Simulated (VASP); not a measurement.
OSZICAR of a VASP run on V$_{3}$Si (A15):

**OSZICAR**
```
       N       E                     dE             d eps       ncg     rms          rms(c)
DAV:   1     0.134127933209E+04    0.13413E+04   -0.48574E+04  2064   0.186E+03
DAV:   2     0.492938504581E+01   -0.13363E+04   -0.13160E+04  2040   0.644E+02
DAV:   3    -0.825039923616E+02   -0.87433E+02   -0.85116E+02  2663   0.173E+02
DAV:   4    -0.851221729574E+02   -0.26182E+01   -0.25923E+01  2584   0.290E+01
DAV:   5    -0.851724704310E+02   -0.50297E-01   -0.50080E-01  2544   0.379E+00    0.553E+01
DAV:   6    -0.761816830482E+02    0.89908E+01   -0.71253E+01  2354   0.509E+01    0.735E+00
DAV:   7    -0.758050751241E+02    0.37661E+00   -0.33032E+00  2394   0.117E+01    0.720E+00
DAV:   8    -0.757047422922E+02    0.10033E+00   -0.37332E-01  2393   0.227E+00    0.625E-01
DAV:   9    -0.757011299666E+02    0.36123E-02   -0.17971E-02  2592   0.600E-01    0.480E-01
DAV:  10    -0.757002130699E+02    0.91690E-03   -0.28862E-03  2517   0.364E-01    0.148E-01
DAV:  11    -0.757002265400E+02   -0.13470E-04   -0.14110E-04  2672   0.721E-02    0.460E-02
DAV:  12    -0.757002249617E+02    0.15783E-05   -0.10124E-05  2424   0.208E-02    0.212E-02
DAV:  13    -0.757002250561E+02   -0.94420E-07   -0.20753E-06  1696   0.572E-03
   1 F= -.75700225E+02 E0= -.75698056E+02  d E =-.757002E+02
```

**Question.** Which electronic solver shows in the log?

**Answer.** It is blocked Davidson (ALGO = Normal, or the opening steps of other solvers). The INCAR had ALGO = Normal.

**Question.** How was spin treated?

**Answer.** Without spin polarisation: there is no mag entry.

**Question.** Can the final energy be trusted as converged?

**Answer.** The run converged. It stopped with EDIFF = 1E-6, NELM = 100, NSW = 40 and EDIFFG = -0.02 after 1 ionic step (LDA (Ceperley-Alder, Perdew-Zunger), plane waves, VASP's LDA PAW potentials (set 64)).

The compound is V3Si in the A15 structure. It was relaxed first, which changed the volume by -7 %. The run is not spin-polarised, so no magnetic state was tried.
